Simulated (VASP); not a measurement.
Method: modified Becke-Johnson potential (mBJ), VASP's LDA PAW potentials (set 64) (plane waves; VASP).

A VASP calculation is set up with these files.

KPOINTS_OPT:
```
k-points along high-symmetry lines
15
Line-mode
Reciprocal
  0.000000   0.000000   0.000000 ! GAMMA
  0.500000   0.500000   0.000000 ! S

  0.000000   0.000000   0.000000 ! GAMMA
  0.000000   0.000000   0.500000 ! Z

  0.000000   0.000000   0.000000 ! GAMMA
  0.500000   0.000000   0.000000 ! X

  0.000000   0.000000   0.000000 ! GAMMA
  0.000000   0.500000   0.000000 ! Y

  0.000000   0.000000   0.000000 ! GAMMA
  0.500000   0.000000   0.500000 ! U

  0.000000   0.000000   0.000000 ! GAMMA
  0.000000   0.500000   0.500000 ! T

  0.500000   0.500000   0.000000 ! S
  0.500000   0.500000   0.500000 ! R

  0.000000   0.000000   0.500000 ! Z
  0.500000   0.500000   0.500000 ! R
```

INCAR:
```
# general
SYSTEM  = Si
PREC    = Accurate
ENCUT   = 400
LREAL   = .FALSE.
LASPH   = .TRUE.

# electronic loop
EDIFF   = 1E-6
NELM    = 200
ALGO    = Normal
LMIXTAU = .TRUE.

# smearing
ISMEAR  = 0
SIGMA   = 0.05

# functional
METAGGA = MBJ

# ions
ISIF    = 0

# output
LWAVE   = .FALSE.
LCHARG  = .FALSE.
LORBIT  = 11
```

### KPOINTS
```
Regular mesh
0
Gamma
6 6 4
```

POSCAR:
```
Si
1.0
  3.7519397886   0.0000000000   0.0000000000
  0.0000000000   3.7519397886   0.0000000000
  0.0000000000   0.0000000000   5.4750309473
Si
4
Cartesian
  0.0000000000   0.0000000000   0.0000000000
  1.8759698943   0.0000000000   1.3687577368
  1.8759698943   1.8759698943   2.7375154736
  0.0000000000   1.8759698943   4.1062732105
```

POTCAR, in this order: Si (LDA.64 set). Program: vasp_std. Read from the step before: WAVECAR.

Output of the run:

**OSZICAR**
```
       N       E                     dE             d eps       ncg     rms          rms(c)
DAV:   1    -0.295157849127E+02   -0.29516E+02   -0.38799E+00   720   0.204E+01    0.373E+00
DAV:   2    -0.293897859149E+02    0.12600E+00   -0.56701E-01   720   0.642E+00    0.243E+00
DAV:   3    -0.289173606375E+02    0.47243E+00   -0.34464E-02   848   0.153E+00    0.120E+00
DAV:   4    -0.283995826679E+02    0.51778E+00   -0.71202E-02   728   0.191E+00    0.229E-01
DAV:   5    -0.283847803910E+02    0.14802E-01   -0.19346E-02   736   0.103E+00    0.287E-01
DAV:   6    -0.282642697309E+02    0.12051E+00   -0.10153E-02   748   0.740E-01    0.129E-01
DAV:   7    -0.282918551516E+02   -0.27585E-01   -0.18396E-02   732   0.972E-01    0.129E-01
DAV:   8    -0.282287721037E+02    0.63083E-01   -0.15251E-03   744   0.307E-01    0.275E-02
DAV:   9    -0.282387880036E+02   -0.10016E-01   -0.43086E-04   816   0.169E-01    0.172E-02
DAV:  10    -0.282306280517E+02    0.81600E-02   -0.39367E-05   788   0.446E-02    0.981E-03
DAV:  11    -0.282344496819E+02   -0.38216E-02   -0.31817E-05   748   0.398E-02    0.331E-03
DAV:  12    -0.282328478162E+02    0.16019E-02   -0.25761E-06   656   0.154E-02    0.244E-03
DAV:  13    -0.282336287351E+02   -0.78092E-03   -0.52421E-07   412   0.632E-03    0.907E-04
DAV:  14    -0.282334326526E+02    0.19608E-03   -0.24605E-07   396   0.461E-03    0.120E-03
DAV:  15    -0.282335408840E+02   -0.10823E-03   -0.48701E-08   396   0.222E-03    0.812E-04
DAV:  16    -0.282337317399E+02   -0.19086E-03   -0.14501E-08   392   0.134E-03    0.464E-04
DAV:  17    -0.282338733635E+02   -0.14162E-03   -0.42093E-09   396   0.711E-04    0.290E-04
DAV:  18    -0.282339947563E+02   -0.12139E-03   -0.20422E-09   396   0.421E-04    0.200E-05
DAV:  19    -0.282340299163E+02   -0.35160E-04   -0.13974E-09   384   0.319E-04    0.287E-05
DAV:  20    -0.282340706425E+02   -0.40726E-04   -0.30390E-10   396   0.178E-04    0.962E-05
DAV:  21    -0.282340383979E+02    0.32245E-04   -0.14912E-10   388   0.103E-04    0.152E-05
DAV:  22    -0.282340413749E+02   -0.29770E-05   -0.80551E-11   396   0.703E-05    0.272E-05
DAV:  23    -0.282340309025E+02    0.10472E-04   -0.56249E-12   392   0.212E-05    0.665E-06
DAV:  24    -0.282340282879E+02    0.26146E-05   -0.76688E-12   388   0.288E-05    0.514E-06
DAV:  25    -0.282340242885E+02    0.39993E-05   -0.98706E-13   380   0.106E-05    0.253E-06
DAV:  26    -0.282340250523E+02   -0.76378E-06    0.41205E-13   372   0.744E-06
   1 F= -.28234025E+02 E0= -.28234025E+02  d E =-.315444E-15
       N       E                     dE             ncg
       N       E                     dE             ncg
       N       E                     dE             ncg
       N       E                     dE             ncg
```

**OUTCAR**
```
------------------------ aborting loop because EDIFF is reached ----------------------------------------
  volume of cell :       77.07
      direct lattice vectors                 reciprocal lattice vectors
     3.751939789  0.000000000  0.000000000     0.266528797  0.000000000  0.000000000
     0.000000000  3.751939789  0.000000000     0.000000000  0.266528797  0.000000000
     0.000000000  0.000000000  5.475030947     0.000000000  0.000000000  0.182647369
 POSITION                                       TOTAL-FORCE (eV/Angst)
 -----------------------------------------------------------------------------------
      0.00000      0.00000      0.00000        -0.000000      0.000000     -0.000000
      1.87597      0.00000      1.36876         0.000000      0.000000     -0.000000
      1.87597      1.87597      2.73752        -0.000000     -0.000000      0.000000
      0.00000      1.87597      4.10627        -0.000000     -0.000000      0.000000
 -----------------------------------------------------------------------------------
    total drift:                               -0.000000      0.000000     -0.000000
  FREE ENERGIE OF THE ION-ELECTRON SYSTEM (eV)
  ---------------------------------------------------
  free  energy   TOTEN  =       -28.2340250523 eV

  energy  without entropy=      -28.2340250523  energy(sigma->0) =      -28.23402505

     CMBJ =    1.0000

     CMBJA=   -0.0120

     CMBJB=    1.0230

     CMBJE=    0.5000

    CMBJ =    1.1334

 total charge

# of ion       s       p       d       tot
------------------------------------------
    1        0.676   0.959   0.000   1.635
    2        0.676   0.959   0.000   1.635
    3        0.676   0.959   0.000   1.635
    4        0.676   0.959   0.000   1.635
--------------------------------------------------
tot          2.704   3.838   0.000   6.542
```
(Selected blocks of OUTCAR.)

File OUTCAR:
```
 val. band max:        5.9447852975   @ k =   0.0000   0.0000   0.0000

 cond. band min:       7.1134877671   @ k =   0.3333   0.3333   0.0000


 Fermi energy:         6.2086403173

 k-point     1 :       0.0000    0.0000    0.0000
  band No.  band energies     occupation
      1      -6.1691      2.00000
      2      -2.0402      2.00000
      3      -2.0402      2.00000
      4       3.2147      2.00000
      5       3.2147      2.00000
      6       5.6896      2.00000
      7       5.9448      2.00000
      8       5.9448      2.00000
      9       7.3731      0.00000
     10       7.3731      0.00000
     11       9.0535      0.00000
     12       9.0535      0.00000

 k-point     2 :       0.1667    0.0000    0.0000
  band No.  band energies     occupation
      1      -5.9162      2.00000
      2      -2.1441      2.00000
      3      -1.7650      2.00000
      4       2.1734      2.00000
      5       3.4128      2.00000
      6       4.4259      2.00000
      7       4.9388      2.00000
      8       5.8510      2.00000
      9       7.6084      0.00000
     10       9.2616      0.00000
     11       9.2954      0.00000
     12       9.3228      0.00000

 k-point     3 :       0.3333    0.0000    0.0000
  band No.  band energies     occupation
      1      -5.1778      2.00000
      2      -2.8143      2.00000
      3      -0.9440      2.00000
      4       1.4777      2.00000
      5       2.2442      2.00000
      6       3.4430      2.00000
      7       3.9701      2.00000
      8       5.4650      2.00000
      9       8.2802      0.00000
     10       9.8772      0.00000
     11      10.0722      0.00000
     12      10.1278      0.00000

 k-point     4 :       0.5000    0.0000    0.0000
  band No.  band energies     occupation
      1      -4.0433      2.00000
      2      -4.0433      2.00000
      3       0.4062      2.00000
      4       0.4062      2.00000
      5       2.0996      2.00000
      6       2.0996      2.00000
...
```

mBJ is a potential without an energy functional, so only the levels count. The band edges printed above are those of the 6×6×4 mesh, which misses the conduction band's minimum: on the line from GAMMA to S it lies at 6.96 eV, which makes the gap 1.02 eV.

The compound is Si in the diamond structure. This cell is a film held at an in-plane strain of -2 % and -2 %.
